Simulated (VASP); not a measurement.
Data:

```
MnSb
1.0
    2.06469    -3.57614     0.00000
    2.06469     3.57614     0.00000
    0.00000     0.00000     5.71542
Mn Sb
2 2
Direct
  0.00000   0.00000   0.50000
  0.00000   0.00000   0.00000
  0.33333   0.66667   0.25000
  0.66667   0.33333   0.75000
```
Starting moments (μB, in the order of the record's atoms Mn Mn Sb Sb): 3.8 3.8 -0.2 -0.2.

These are r2SCAN+rVV10, VASP's PBE PAW potentials (set 64) (plane waves; VASP) values and carry that method's errors. Numerical set-up: 520 eV cut-off, 10×10×6 Γ-centred mesh, tetrahedra with Blöchl corrections, potentials Mn_pv Sb.

Unless said otherwise, spin-orbit coupling is left out, though it shifts the bands of the heavy elements here.

Problem. Estimate the cell moment, energy per atom (σ→0), band gap (over mesh and band path) with the smallest direct gap where there is one.

Solution. 
The band gap (over mesh and band path) comes out as none (metal, semimetal or under 0.01 eV) and the cell moment is 7.35 μB. The energy per atom (σ→0) comes out as -1954.0 kJ/mol of atoms.

Problem. Give the moment on each site (PAW-sphere projection).

Solution. 
```csv
site,moment (μB)
Mn1,3.79
Mn2,3.79
Sb3,-0.18
Sb4,-0.18
```

Only differences to runs with the same potentials and settings are physical.

The compound is MnSb in the NiAs type structure. It was relaxed first.
